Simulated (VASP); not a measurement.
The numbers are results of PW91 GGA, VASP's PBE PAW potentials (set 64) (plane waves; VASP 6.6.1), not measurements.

VASP input:

### KPOINTS
```
k-points along high-symmetry lines
15
Line-mode
Reciprocal
  0.000000   0.000000   0.000000 ! GAMMA
  0.000000   0.500000   0.000000 ! X

  0.000000   0.500000   0.000000 ! X
  0.500000   0.500000   0.000000 ! M

  0.500000   0.500000   0.000000 ! M
  0.000000   0.000000   0.000000 ! GAMMA

  0.000000   0.000000   0.000000 ! GAMMA
  0.500000   0.500000   0.500000 ! R

  0.500000   0.500000   0.500000 ! R
  0.000000   0.500000   0.000000 ! X

  0.500000   0.500000   0.500000 ! R
  0.500000   0.500000   0.000000 ! M
```

POSCAR:
```
Ni3Al
1
    3.5700000000     0.0000000000     0.0000000000
    0.0000000000     3.5700000000     0.0000000000
    0.0000000000     0.0000000000     3.5700000000
Al Ni
1 3
Direct
  0.0000000000   0.0000000000   0.0000000000
  0.0000000000   0.5000000000   0.5000000000
  0.5000000000   0.0000000000   0.5000000000
  0.5000000000   0.5000000000   0.0000000000
```

**INCAR**
```
! general
SYSTEM   =  Ni3Al
PREC     =  Accurate
ENCUT    =  520
LREAL    =  .False.
LASPH    =  .True.
ICHARG   =  11

! electronic loop
EDIFF    =  1E-7
NELM     =  100
ALGO     =  Normal
LMAXMIX  =  4

! smearing
ISMEAR   =  0
SIGMA    =  0.05

! functional
GGA      =  91

! spin
ISPIN    =  2
MAGMOM   =  -0.0 0.2 0.2 0.2

! output
LWAVE    =  .False.
LCHARG   =  .False.
LORBIT   =  11
```

POTCAR, in this order: Al Ni (PBE.64 set). Program: vasp_std. Read from the step before: CHGCAR.

Output

### OUTCAR
```
 ion  position               nearest neighbor table
   1  0.000  0.000  0.000-   2 2.52   3 2.52   4 2.52   2 2.52   3 2.52   2 2.52   4 2.52   2 2.52
                             3 2.52   4 2.52   3 2.52   4 2.52
   2  0.000  0.500  0.500-   1 2.52   3 2.52   4 2.52   1 2.52   4 2.52   1 2.52   3 2.52   1 2.52
                             3 2.52   4 2.52   4 2.52   3 2.52
   3  0.500  0.000  0.500-   1 2.52   2 2.52   4 2.52   1 2.52   4 2.52   2 2.52   4 2.52   4 2.52
                             1 2.52   2 2.52   1 2.52   2 2.52
   4  0.500  0.500  0.000-   1 2.52   2 2.52   3 2.52   2 2.52   3 2.52   1 2.52   3 2.52   3 2.52
                             1 2.52   2 2.52   2 2.52   1 2.52
  LATTYP: Found a simple cubic cell.
 ALAT       =     3.5700000000
 Subroutine PRICEL returns:
 Original cell was already a primitive cell.
 Subroutine GETGRP returns: Found 48 space group operations
The static configuration has the point symmetry O_h .
The dynamic configuration has the point symmetry O_h .
The overall configuration has the point symmetry O_h .
 Subroutine INISYM returns: Found 48 space group operations
   k-points           NKPTS =     90   k-points in BZ     NKDIM =     90   number of bands    NBANDS=     20
   number of dos      NEDOS =    301   number of ions     NIONS =      4
   total plane-waves  NPLWV =  21952
   dimension x,y,z NGX =    28 NGY =   28 NGZ =   28
   dimension x,y,z NGXF=    56 NGYF=   56 NGZF=   56
   ions per type =               1   3
   PREC   = accura    normal or accurate (medium, high low for compatibility)
   ISTART =      0    job   : 0-new  1-cont  2-samecut
   ICHARG =     11    charge: 1-file 2-atom 10-const
   ISPIN  =      2    spin polarized calculation?
   LNONCOLLINEAR =      F non collinear calculations
   LSORBIT =      F    spin-orbit coupling
   INIWAV =      1    electr: 0-lowe 1-rand  2-diag
   ENCUT  =  520.0 eV  38.22 Ry    6.18 a.u.   6.64  6.64  6.64*2*pi/ulx,y,z
   NELM   =    100;   NELMIN=  2; NELMDL= -5     # of ELM steps
   EDIFF  = 0.1E-06   stopping-criterion for ELM
   LREAL  =      F    real-space projection
   NLSPLINE    = F    spline interpolate recip. space projectors
   LMAXMIX     =    4 max onsite mixed and CHGCAR
   VOSKOWN=      0    Vosko Wilk Nusair interpolation
   EDIFFG = 0.1E-05   stopping-criterion for IOM
   NSW    =      0    number of steps for IOM
   NBLOCK =      1;   KBLOCK =      1    inner block; outer block
   IBRION =     -1    ionic relax: 0-MD 1-quasi-New 2-CG
   NFREE  =      0    steps in history (QN), initial steepest desc. (CG)
   ISIF   =      2    stress and relaxation
   ISYM   =      2    0-nonsym 1-usesym 2-fastsym
   TEIN   =    0.0    initial temperature
   TEBEG  =    0.0;   TEEND  =   0.0 temperature during run
   SMASS  =  -3.00    Nose mass-parameter (am)
   PSTRESS=    0.0 pullay stress
   NELECT =      33.0000    total number of electrons
   EFERMI =   0.00;   METHOD = LEGACY
   ISMEAR =     0;   SIGMA  =   0.05  broadening in eV -4-tet -1-fermi 0-gaus
   IALGO  =     38    algorithm
   LDIAG  =      T    sub-space diagonalisation (order eigenvalues)
   IMIX   =      4    mixing-type and parameters
     AMIX     =   0.40;   BMIX     =  1.00
     AMIX_MAG =   1.60;   BMIX_MAG =  1.00
     AMIN     =   0.10
   GGA     = 91    functional components
   VOSKOWN =     0    Vosko Wilk Nusair interpolation
   LHFCALC =     F    Hartree Fock is set to
   LHFONE  =     F    Hartree Fock one center treatment
   AEXX    =    0.0000 exact exchange contribution
   IVDW    =     0    specifies the selected vdW correction
   LEPSILON=     F    determine dielectric tensor
   LRPA    =     F    only Hartree local field effects (RPA)
  energy-cutoff  :      520.00
  volume of cell :       45.50
      direct lattice vectors                 reciprocal lattice vectors
     3.570000000  0.000000000  0.000000000     0.280112045  0.000000000  0.000000000
     0.000000000  3.570000000  0.000000000     0.000000000  0.280112045  0.000000000
     0.000000000  0.000000000  3.570000000     0.000000000  0.000000000  0.280112045
 k-point     1 :   0.0000 0.0000 0.0000  plane waves:    1237
 k-point     2 :   0.0000 0.0357 0.0000  plane waves:    1225
 k-point     3 :   0.0000 0.0714 0.0000  plane waves:    1225
...
```

File OSZICAR:
```
       N       E                     dE             d eps       ncg     rms          rms(c)
DAV:   1     0.184720742230E+03    0.18472E+03   -0.15069E+04  7232   0.213E+03
DAV:   2    -0.114530093923E+02   -0.19617E+03   -0.18992E+03  7216   0.365E+02
DAV:   3    -0.203760469177E+02   -0.89230E+01   -0.83280E+01  7816   0.104E+02
DAV:   4    -0.205723191677E+02   -0.19627E+00   -0.18862E+00  8528   0.135E+01
DAV:   5    -0.205780671127E+02   -0.57479E-02   -0.57467E-02  9068   0.211E+00
DAV:   6    -0.205783580261E+02   -0.29091E-03   -0.29090E-03 10360   0.421E-01
DAV:   7    -0.205783617212E+02   -0.36952E-05   -0.36945E-05  9152   0.405E-02
DAV:   8    -0.205783617900E+02   -0.68740E-07   -0.69460E-07  5996   0.452E-03
   1 F= -.20578362E+02 E0= -.20575112E+02  d E =-.649869E-02  mag=    -0.0001
```

File OUTCAR:
```



 magnetization (x)

# of ion       s       p       d       tot
------------------------------------------
    1        0.000   0.000   0.000   0.000
    2        0.000   0.000  -0.000  -0.000
    3        0.000   0.000  -0.000  -0.000
    4        0.000   0.000  -0.000  -0.000
--------------------------------------------------
tot          0.000   0.000  -0.000  -0.000
```
(Selected blocks of OUTCAR.)

File OUTCAR:
```
 val. band max:        9.3932954133   @ k =   0.0000   0.1429   0.0000

 cond. band min:       9.3973152592   @ k =   0.2500   0.2500   0.0000



 spin component 1

 k-point     1 :       0.0000    0.0000    0.0000
  band No.  band energies     occupation
      1      -0.5299      1.00000
      2       5.1487      1.00000
      3       5.8467      1.00000
      4       5.8467      1.00000
      5       6.2438      1.00000
      6       6.2438      1.00000
      7       6.2438      1.00000
      8       8.0964      1.00000
      9       8.0964      1.00000
     10       8.0964      1.00000
     11       8.8697      1.00000
     12       8.8697      1.00000
     13       9.2295      1.00000
     14       9.4758      0.01040
     15       9.4758      0.01040
     16       9.4758      0.01040
     17      10.2221      0.00000
     18      10.2221      0.00000
     19      10.2221      0.00000
     20      15.9295      0.00000

 k-point     2 :       0.0000    0.0357    0.0000
  band No.  band energies     occupation
      1      -0.5144      1.00000
      2       5.1539      1.00000
      3       5.8369      1.00000
      4       5.8566      1.00000
      5       6.2461      1.00000
      6       6.2461      1.00000
      7       6.2476      1.00000
      8       8.0874      1.00000
      9       8.0874      1.00000
     10       8.0923      1.00000
     11       8.8611      1.00000
     12       8.8699      1.00000
     13       9.2238      1.00000
     14       9.4208      0.22528
     15       9.4208      0.22528
     16       9.4758      0.01039
     17      10.1521      0.00000
     18      10.2976      0.00000
     19      10.2976      0.00000
     20      15.9373      0.00000

 k-point     3 :       0.0000    0.0714    0.0000
  band No.  band energies     occupation
      1      -0.4680      1.00000
      2       5.1683      1.00000
      3       5.8072      1.00000
      4       5.8861      1.00000
...
```

The density is held fixed in this step, so its total energy and stress have no physical meaning.

The compound is Ni3Al in the L1_2 structure. The cell was not relaxed at this level. The density read in carries no moment, so these are the bands of the nonmagnetic state. Ni3Al is a weak itinerant ferromagnet, and GGAs usually give it a moment, so this need not be the ground state. It is a metal: the printed band edges are only the levels next to the Fermi level on this path, not a gap.
